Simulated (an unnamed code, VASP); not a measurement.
## TeMoS in two plane-wave programs

Wanted: the spread between two codes on one cell, functional and k mesh. The cell is taken from a series of runs on this material, whose earlier steps may have relaxed, scaled, displaced or heated it; both programs get it as it stands.

Calculated with the unnamed code; plane waves, with VASP 6.6.1 beside it; PBEsol.

### Step 1. Starting point

The cell holds 3 atoms: 1 Mo, 1 S and 1 Te. Its edges and angles: a = 3.480 Å, b = 3.480 Å, c = 30.400 Å, α = 90.0°, β = 90.0°, γ = 120.0°. Vacuum lies along c.

### Step 2. VASP: zone-centre phonons, PBEsol

Second derivatives magnify differences that forces hide, and they need a tight electronic threshold.

Lines of VASP's logs that name or quote its potential files are left out.

Input file INCAR:

```
SYSTEM = TeMoS
PREC = Accurate
ENCUT = 500
EDIFF = 1E-08
NELM = 120
ISMEAR = 0
SIGMA = 0.01
LREAL = .FALSE.
ALGO = Normal
GGA = PS
NBANDS = 19
LASPH = .TRUE.
LORBIT = 11
LWAVE = .FALSE.
LCHARG = .FALSE.
ISIF = 2
IBRION = 8
GGA_COMPAT = .FALSE.
EFERMI = MIDGAP
NELMDL = -8
KPAR = 2
```

Input file POSCAR:

```
TeMoS
1.0
    3.4800392282      0.0000000000      0.0000000000
   -1.7400196141      3.0138023778      0.0000000000
    0.0000000000      0.0000000000     30.4000000000
Mo S Te
1 1 1
Direct
    0.3333333333      0.6666666667      0.3324254134
    0.6666666666      0.3333333334      0.3789651824
    0.6666666666      0.3333333334      0.2721620358
```

Input file KPOINTS:

```
Automatic mesh
0
Gamma
9 9 1
0 0 0
```

The projector-augmented-wave data sets are Mo_sv, S and Te (PBE family, release 64).

The run is started by

```
$ mpirun -np 2 vasp_std
```

Numbers of over 12 decimals in the logs are rounded to 6 here.

Output:

```text
[banner, memory and clock lines left out]
running    2 mpi-ranks, on    1 nodes
 distrk:  each k-point on    1 cores,    2 groups
 distr:  one band on    1 cores,    1 groups

 POSCAR found type information on POSCAR MoS Te
 POSCAR found :  3 types and       3 ions
|                                                                             |
|               ----> ADVICE to this user running VASP <----                  |
|                                                                             |
|     You enforced a specific xc type in the INCAR file but a different       |
|     [... a line on the potential file left out ...]
|     I HOPE YOU KNOW WHAT YOU ARE DOING!                                     |
|                                                                             |

 LDA part: xc-table for (Slater+PW92), standard interpolation
 POSCAR, INCAR and KPOINTS ok, starting setup
 FFT: planning ... GRIDC
 FFT: planning ... GRID_SOFT
 FFT: planning ... GRID
 WAVECAR not read
 entering main loop
       N       E                     dE             d eps       ncg     rms          rms(c)
DAV:   1     0.131640045796E+03    0.13164E+03   -0.12000E+04   648   0.959E+02
DAV:   2    -0.967434585839E+01   -0.14131E+03   -0.13840E+03   648   0.196E+02
DAV:   3    -0.222284053340E+02   -0.12554E+02   -0.12480E+02   623   0.526E+01
DAV:   4    -0.224290368266E+02   -0.20063E+00   -0.20000E+00   705   0.718E+00
DAV:   5    -0.224301859249E+02   -0.11491E-02   -0.11490E-02   598   0.589E-01
DAV:   6    -0.224302244535E+02   -0.38529E-04   -0.38528E-04   703   0.867E-02
DAV:   7    -0.224302247610E+02   -0.30757E-06   -0.30733E-06   612   0.781E-03
DAV:   8    -0.224302247722E+02   -0.11141E-07   -0.10817E-07   711   0.102E-03    0.180E+01
DAV:   9    -0.215257190088E+02    0.90451E+00   -0.10020E+01   501   0.185E+01    0.748E+00
DAV:  10    -0.213956686124E+02    0.13005E+00   -0.61222E+00   507   0.131E+01    0.507E+00
DAV:  11    -0.211440521044E+02    0.25162E+00   -0.14044E+00   486   0.658E+00    0.159E+00
DAV:  12    -0.211433628786E+02    0.68923E-03   -0.49301E-02   594   0.132E+00    0.871E-01
DAV:  13    -0.211402268624E+02    0.31360E-02   -0.19779E-02   530   0.880E-01    0.405E-01
DAV:  14    -0.211396354426E+02    0.59142E-03   -0.21447E-03   541   0.305E-01    0.116E-01
[...]
DAV:  25    -0.211401431640E+02   -0.39260E-05   -0.85414E-08   498   0.680E-04    0.558E-04
DAV:  26    -0.211401444953E+02   -0.13313E-05   -0.12661E-08   453   0.294E-04    0.345E-04
DAV:  27    -0.211401458850E+02   -0.13897E-05   -0.20226E-08   403   0.439E-04    0.134E-04
DAV:  28    -0.211401464212E+02   -0.53620E-06   -0.47182E-09   463   0.216E-04    0.162E-04
DAV:  29    -0.211401465530E+02   -0.13185E-06    0.21176E-09   404   0.121E-04    0.538E-05
DAV:  30    -0.211401466134E+02   -0.60405E-07    0.23711E-09   376   0.613E-05    0.139E-05
DAV:  31    -0.211401466249E+02   -0.11454E-07    0.28650E-09   321   0.221E-05    0.863E-06
DAV:  32    -0.211401466294E+02   -0.45270E-08    0.28648E-09   311   0.174E-05
   1 F= -.21140147E+02 E0= -.21140147E+02  d E =-.337222-125
 Linear response reoptimize wavefunctions to high precision
DAV:   1    -0.211401466306E+02   -0.11623E-08    0.29001E-09   303   0.100E-05
DAV:   2    -0.211401466306E+02   -0.49113E-10    0.28857E-09   312   0.391E-06
DAV:   3    -0.211401466306E+02   -0.36380E-10    0.29011E-09   294   0.180E-06
 Linear response DOF=           6
 Linear response progress:
  Degree of freedom:   1/  6
       N       E                     dE             d eps       ncg     rms          rms(c)
RMM:   1    -0.784358029839E+00   -0.78436E+00    0.39292E+00  1656   0.210E+01
RMM:   2    -0.580294371150E+00    0.20406E+00   -0.30668E-01  2344   0.380E+00    0.161E-01
RMM:   3    -0.580254867404E+00    0.39504E-04   -0.78524E-03  3168   0.556E-01    0.874E-02
RMM:   4    -0.579385922234E+00    0.86895E-03   -0.73574E-04  3626   0.164E-01    0.309E-02
[...]
RMM:  11    -0.579352797942E+00   -0.30801E-05   -0.26734E-06  3463   0.913E-04    0.275E-05
RMM:  12    -0.579352599705E+00    0.19824E-06   -0.17719E-06  3847   0.460E-04    0.301E-05
RMM:  13    -0.579353470939E+00   -0.87123E-06   -0.90775E-07  3562   0.301E-04    0.613E-06
RMM:  14    -0.579353572318E+00   -0.10138E-06   -0.61064E-07  3948   0.164E-04    0.429E-06
RMM:  15    -0.579353643607E+00   -0.71289E-07   -0.30054E-07  3826   0.983E-05    0.394E-06
RMM:  16    -0.579353800711E+00   -0.15710E-06   -0.18061E-07  3609   0.677E-05    0.121E-06
RMM:  17    -0.579353771858E+00    0.28852E-07   -0.12829E-07  3421   0.406E-05    0.163E-06
RMM:  18    -0.579353774350E+00   -0.24914E-08   -0.86689E-08  3362   0.264E-05    0.228E-06
 first order change of Fermi-energy  -0.52794E-03
 force on displaced ion       1 direction 1 : -14.740  -0.001   0.000
 Linear response progress:
  Degree of freedom:   2/  6
       N       E                     dE             d eps       ncg     rms          rms(c)
RMM:   1    -0.922683278564E+00   -0.92268E+00    0.43953E+00   489   0.215E+01
RMM:   2    -0.726173974315E+00    0.19651E+00   -0.33370E-01   688   0.363E+00    0.176E-01
RMM:   3    -0.725492410690E+00    0.68156E-03   -0.68051E-03   834   0.544E-01    0.104E-01
RMM:   4    -0.724450372245E+00    0.10420E-02   -0.60404E-04   995   0.156E-01    0.559E-02
[...]
RMM:   4    -0.972847219748E-01   -0.22080E-03   -0.70945E-05  2700   0.484E-02    0.158E-02
RMM:   5    -0.972868611651E-01   -0.21392E-05   -0.30023E-06  2899   0.112E-02    0.638E-03
RMM:   6    -0.972681192195E-01    0.18742E-04   -0.42938E-07  2760   0.408E-03    0.214E-03
RMM:   7    -0.972768732147E-01   -0.87540E-05   -0.22384E-07  2623   0.155E-03    0.650E-04
RMM:   8    -0.972766119707E-01    0.26124E-06    0.61425E-08  2795   0.506E-04    0.277E-04
RMM:   9    -0.972760133367E-01    0.59863E-06    0.25303E-08  2843   0.145E-04    0.965E-05
RMM:  10    -0.972754374317E-01    0.57591E-06   -0.11252E-08  2734   0.954E-05    0.137E-05
RMM:  11    -0.972755198124E-01   -0.82381E-07   -0.17172E-08  3008   0.279E-05    0.559E-06
RMM:  12    -0.972755579140E-01   -0.38102E-07    0.87647E-09  2688   0.155E-05    0.155E-06
RMM:  13    -0.972755505783E-01    0.73357E-08    0.58239E-09  2719   0.914E-06    0.740E-07
 first order change of Fermi-energy   0.25535E-03
 force on displaced ion       2 direction 1 :  -7.780  -0.000  -0.000
 Linear response progress:
  Degree of freedom:   4/  6
       N       E                     dE             d eps       ncg     rms          rms(c)
RMM:   1    -0.157293061707E+00   -0.15729E+00   -0.73583E-02  1112   0.175E+00
RMM:   2    -0.144579337854E+00    0.12714E-01   -0.14992E-02   747   0.581E-01    0.267E-01
RMM:   3    -0.144721013247E+00   -0.14168E-03   -0.11815E-03   719   0.179E-01    0.198E-01
RMM:   4    -0.144865659648E+00   -0.14465E-03   -0.42881E-04   690   0.117E-01    0.689E-02
RMM:   5    -0.144789429673E+00    0.76230E-04   -0.19445E-04   690   0.831E-02    0.207E-02
RMM:   6    -0.144807866829E+00   -0.18437E-04   -0.10624E-05   733   0.188E-02    0.674E-03
RMM:   7    -0.144814747332E+00   -0.68805E-05   -0.10676E-06   798   0.584E-03    0.251E-03
RMM:   8    -0.144816955029E+00   -0.22077E-05   -0.17056E-07   755   0.161E-03    0.850E-04
RMM:   9    -0.144818255703E+00   -0.13007E-05   -0.15293E-08   749   0.909E-04    0.258E-04
RMM:  10    -0.144819270355E+00   -0.10147E-05    0.13571E-08   771   0.290E-04    0.125E-04
RMM:  11    -0.144820983146E+00   -0.17128E-05    0.58858E-08   754   0.332E-04    0.122E-04
RMM:  12    -0.144821574742E+00   -0.59160E-06    0.11885E-07   782   0.172E-04    0.551E-05
RMM:  13    -0.144822754265E+00   -0.11795E-05    0.87847E-08   801   0.193E-04    0.381E-05
RMM:  14    -0.144822830097E+00   -0.75832E-07   -0.35927E-08   798   0.850E-05    0.199E-05
RMM:  15    -0.144822854644E+00   -0.24547E-07    0.82617E-09   840   0.506E-05    0.196E-05
RMM:  16    -0.144822890917E+00   -0.36272E-07   -0.12228E-08   815   0.459E-05    0.525E-06
RMM:  17    -0.144822921843E+00   -0.30927E-07    0.13194E-08   857   0.307E-05    0.389E-06
RMM:  18    -0.144822932523E+00   -0.10680E-07    0.17637E-08   792   0.187E-05    0.321E-06
RMM:  19    -0.144822934095E+00   -0.15715E-08    0.15234E-08   743   0.120E-05    0.986E-07
 first order change of Fermi-energy  -0.76161E+00
 force on displaced ion       2 direction 3 :   0.000   0.000 -13.715
 Linear response progress:
  Degree of freedom:   5/  6
       N       E                     dE             d eps       ncg     rms          rms(c)
RMM:   1    -0.398278109420E-01   -0.39828E-01   -0.14263E-02  3784   0.883E-01
RMM:   2    -0.365499146980E-01    0.32779E-02   -0.35902E-03  2644   0.275E-01    0.722E-02
RMM:   3    -0.365839555211E-01   -0.34041E-04   -0.21319E-04  2695   0.686E-02    0.418E-02
RMM:   4    -0.365835802817E-01    0.37524E-06   -0.15131E-05  2778   0.214E-02    0.245E-02
RMM:   5    -0.365883393440E-01   -0.47591E-05   -0.60889E-06  2642   0.149E-02    0.300E-03
RMM:   6    -0.365805308305E-01    0.78085E-05   -0.49681E-07  2823   0.391E-03    0.700E-04
RMM:   7    -0.365789625000E-01    0.15683E-05   -0.43100E-08  2964   0.980E-04    0.619E-04
RMM:   8    -0.365782816705E-01    0.68083E-06   -0.39202E-08  2777   0.281E-04    0.911E-05
RMM:   9    -0.365783113288E-01   -0.29658E-07   -0.45633E-09  2743   0.110E-04    0.378E-05
RMM:  10    -0.365783337540E-01   -0.22425E-07   -0.22610E-08  2770   0.443E-05    0.244E-05
RMM:  11    -0.365783205303E-01    0.13224E-07   -0.93234E-09  2860   0.225E-05    0.262E-06
RMM:  12    -0.365783200995E-01    0.43082E-09   -0.73830E-09  2906   0.680E-06    0.178E-06
 first order change of Fermi-energy   0.14294E-03
 force on displaced ion       3 direction 1 :  -6.498  -0.001  -0.001
 Linear response progress:
  Degree of freedom:   6/  6
       N       E                     dE             d eps       ncg     rms          rms(c)
RMM:   1    -0.917733126819E-01   -0.91773E-01    0.59115E-03  1112   0.101E+00
RMM:   2    -0.870840572974E-01    0.46893E-02   -0.54914E-03   776   0.323E-01    0.181E-01
RMM:   3    -0.869691578612E-01    0.11490E-03   -0.84970E-04   716   0.153E-01    0.165E-01
RMM:   4    -0.869312911644E-01    0.37867E-04   -0.98073E-05   720   0.598E-02    0.116E-01
RMM:   5    -0.869678324578E-01   -0.36541E-04   -0.85578E-05   692   0.536E-02    0.933E-02
RMM:   6    -0.869530545703E-01    0.14778E-04   -0.81635E-05   715   0.570E-02    0.102E-02
RMM:   7    -0.869559032496E-01   -0.28487E-05   -0.57640E-06   800   0.143E-02    0.899E-03
RMM:   8    -0.869573145035E-01   -0.14113E-05   -0.30578E-07   764   0.316E-03    0.471E-03
RMM:   9    -0.869595576892E-01   -0.22432E-05   -0.26188E-07   778   0.244E-03    0.222E-03
RMM:  10    -0.869616500977E-01   -0.20924E-05   -0.46399E-08   762   0.663E-04    0.781E-04
RMM:  11    -0.869644011954E-01   -0.27511E-05   -0.55160E-08   761   0.505E-04    0.331E-04
RMM:  12    -0.869666269932E-01   -0.22258E-05   -0.72385E-08   785   0.436E-04    0.124E-04
RMM:  13    -0.869684546809E-01   -0.18277E-05   -0.72180E-08   814   0.385E-04    0.135E-04
RMM:  14    -0.869688520881E-01   -0.39741E-06    0.47586E-08   806   0.229E-04    0.524E-05
RMM:  15    -0.869688663057E-01   -0.14218E-07    0.15458E-07   837   0.967E-05    0.441E-05
RMM:  16    -0.869688601145E-01    0.61911E-08    0.14070E-07   827   0.825E-05    0.206E-05
RMM:  17    -0.869688777671E-01   -0.17653E-07    0.10894E-07   810   0.343E-05    0.113E-05
RMM:  18    -0.869688964874E-01   -0.18720E-07    0.47787E-08   829   0.365E-05    0.112E-05
RMM:  19    -0.869689127424E-01   -0.16255E-07    0.59836E-08   814   0.213E-05    0.175E-06
RMM:  20    -0.869689215705E-01   -0.88282E-08    0.28684E-08   744   0.132E-05    0.270E-06
 first order change of Fermi-energy  -0.11581E+01
 force on displaced ion       3 direction 3 :  -0.000   0.000 -12.810
 Linear response finished
```

Parts of OUTCAR (step 2):

```text
ion  position               nearest neighbor table
   1  0.333  0.667  0.332-   2 2.46   2 2.46   2 2.46   3 2.72   3 2.72   3 2.72
   2  0.667  0.333  0.379-   1 2.46   1 2.46   1 2.46
   3  0.667  0.333  0.272-   1 2.72   1 2.72   1 2.72

  LATTYP: Found a hexagonal cell.
 ALAT       =     3.4800392282
 C/A-ratio  =     8.7355337129

 Subroutine GETGRP returns: Found  6 space group operations
 (whereof  6 operations were pure point group operations)

The static configuration has the point symmetry C_3v.

 Found     12 irreducible k-points:

   k-points           NKPTS =     12   k-points in BZ     NKDIM =     12   number of bands    NBANDS=     19

   dimension x,y,z NGX =    28 NGY =   28 NGZ =  224
   dimension x,y,z NGXF=    56 NGYF=   56 NGZF=  448

   ENCUT  =  500.0 eV  36.75 Ry    6.06 a.u.   6.34  6.34 55.43*2*pi/ulx,y,z

   NELECT =      26.0000    total number of electrons

 k-points in reciprocal lattice and weights: Automatic mesh
   0.00000000  0.00000000  0.00000000       0.012
   0.11111111 -0.00000000  0.00000000       0.074
   0.22222222 -0.00000000  0.00000000       0.074
   0.33333333 -0.00000000  0.00000000       0.074
   0.44444444 -0.00000000  0.00000000       0.074
   0.11111111  0.11111111  0.00000000       0.074
   0.22222222  0.11111111  0.00000000       0.148
   0.33333333  0.11111111  0.00000000       0.148
   0.44444444  0.11111111  0.00000000       0.074
   0.22222222  0.22222222  0.00000000       0.074
   0.33333333  0.22222222  0.00000000       0.148
   0.33333333  0.33333333  0.00000000       0.025

 average (electrostatic) potential at core
       1 -84.2917       2 -94.0823       3 -96.8551

  Total       -3.6898721     -3.6898721      0.0454780      0.0000000      0.0000000     -0.0000000
  in kB      -18.5416935    -18.5416935      0.2285280      0.0000000      0.0000000     -0.0000000
  external PRESSURE =     -12.2849530 kB  Pullay stress =       0.0000000 kB

  energy-cutoff  :      500.00
  volume of cell :      318.84
      direct lattice vectors                 reciprocal lattice vectors
     3.480039228  0.000000000  0.000000000     0.287353083  0.165903380  0.000000000
    -1.740019614  3.013802378  0.000000000     0.000000000  0.331806759  0.000000000
     0.000000000  0.000000000 30.400000000     0.000000000  0.000000000  0.032894737

 POSITION                                       TOTAL-FORCE (eV/Angst)
 -----------------------------------------------------------------------------------
     -0.00000      2.00920     10.10573         0.000000     -0.000000      0.025544
      1.74002      1.00460     11.52054        -0.000000     -0.000000      0.005251
      1.74002      1.00460      8.27373        -0.000000      0.000000     -0.030795
 -----------------------------------------------------------------------------------
    total drift:                                0.000001     -0.000000     -0.000348

 Eigenvectors and eigenvalues of the dynamical matrix
 ----------------------------------------------------

   1 f  =   11.719540 THz    73.636043 2PiTHz  390.921781 cm-1    48.468102 meV
             X         Y         Z           dx          dy          dz
     -0.000000  2.009202 10.105733    -0.000000    0.000000    0.545770
      1.740020  1.004601 11.520542     0.000000   -0.000000   -0.836188
      1.740020  1.004601  8.273726     0.000000   -0.000000   -0.054078

   2 f  =    9.306965 THz    58.477387 2PiTHz  310.446945 cm-1    38.490498 meV
             X         Y         Z           dx          dy          dz
     -0.000000  2.009202 10.105733     0.000012   -0.604763   -0.000000
      1.740020  1.004601 11.520542    -0.000016    0.785633   -0.000000
      1.740020  1.004601  8.273726    -0.000003    0.130545   -0.000000

   3 f  =    9.306965 THz    58.477387 2PiTHz  310.446945 cm-1    38.490498 meV
             X         Y         Z           dx          dy          dz
     -0.000000  2.009202 10.105733    -0.604763   -0.000012   -0.000000
      1.740020  1.004601 11.520542     0.785633    0.000016   -0.000000
      1.740020  1.004601  8.273726     0.130545    0.000003   -0.000000

   4 f  =    6.961578 THz    43.740885 2PiTHz  232.213248 cm-1    28.790760 meV
             X         Y         Z           dx          dy          dz
     -0.000000  2.009202 10.105733    -0.000000    0.000000   -0.571587
      1.740020  1.004601 11.520542     0.000000   -0.000000   -0.418706
      1.740020  1.004601  8.273726     0.000000    0.000000    0.705672

   5 f  =    4.761527 THz    29.917557 2PiTHz  158.827447 cm-1    19.692085 meV
             X         Y         Z           dx          dy          dz
     -0.000000  2.009202 10.105733     0.000062    0.508761   -0.000000
      1.740020  1.004601 11.520542     0.000062    0.507221    0.000000
      1.740020  1.004601  8.273726    -0.000085   -0.695621   -0.000000

   6 f  =    4.761527 THz    29.917557 2PiTHz  158.827447 cm-1    19.692085 meV
             X         Y         Z           dx          dy          dz
     -0.000000  2.009202 10.105733     0.508761   -0.000062   -0.000000
      1.740020  1.004601 11.520542     0.507221   -0.000062    0.000000
      1.740020  1.004601  8.273726    -0.695621    0.000085   -0.000000

   7 f/i=    0.000678 THz     0.004259 2PiTHz    0.022611 cm-1     0.002803 meV
             X         Y         Z           dx          dy          dz
     -0.000000  2.009202 10.105733     0.612068    0.028215   -0.000000
      1.740020  1.004601 11.520542     0.353894    0.016314   -0.000000
      1.740020  1.004601  8.273726     0.705699    0.032531   -0.000000

   8 f/i=    0.000678 THz     0.004259 2PiTHz    0.022611 cm-1     0.002803 meV
             X         Y         Z           dx          dy          dz
     -0.000000  2.009202 10.105733    -0.028215    0.612068   -0.000000
      1.740020  1.004601 11.520542    -0.016314    0.353894   -0.000000
      1.740020  1.004601  8.273726    -0.032531    0.705699   -0.000000

   9 f/i=    0.000729 THz     0.004581 2PiTHz    0.024318 cm-1     0.003015 meV
             X         Y         Z           dx          dy          dz
     -0.000000  2.009202 10.105733    -0.000000   -0.000000   -0.612718
      1.740020  1.004601 11.520542    -0.000000   -0.000000   -0.354224
      1.740020  1.004601  8.273726    -0.000000   -0.000000   -0.706472

 ELASTIC MODULI CONTR FROM IONIC RELAXATION (kBar)
 Direction    XX          YY          ZZ          XY          YZ          ZX
 --------------------------------------------------------------------------------
 XX         -61.7375    -41.7630   -145.3744      0.0000     -0.6718      0.0000
 YY         -41.7630    -61.7375   -145.3744     -0.0000      0.6718      0.0000
 ZZ        -145.3744   -145.3744   -408.8545      0.0000     -0.0000      0.0000
 XY           0.0000     -0.0000      0.0000     -9.9872     -0.0000     -0.9561
 YZ          -0.6718      0.6718     -0.0000     -0.0000   -196.5085     -0.0000
 ZX           0.0000      0.0000      0.0000     -0.9561     -0.0000   -148.1167
 --------------------------------------------------------------------------------
```

This run has no spin polarisation, so a moment on Mo, if there is one, isn't seen.

[end of part 1 of 2]

[Lines on the potential files, build, host, timing and source positions are cut from VASP's logs without a mark.]

[Logs are printed without paths, hosts, clocks, repeated set-up lines and the standing remarks that a program may print on its own settings, such as how far it seeks lower states.]

[Hosts, paths, dates, database ids (printed as entryN), source tags and the programs' standing remarks are cut or masked in the printed files.]

[VASP runs that did not converge can be left out without a line of their own.]
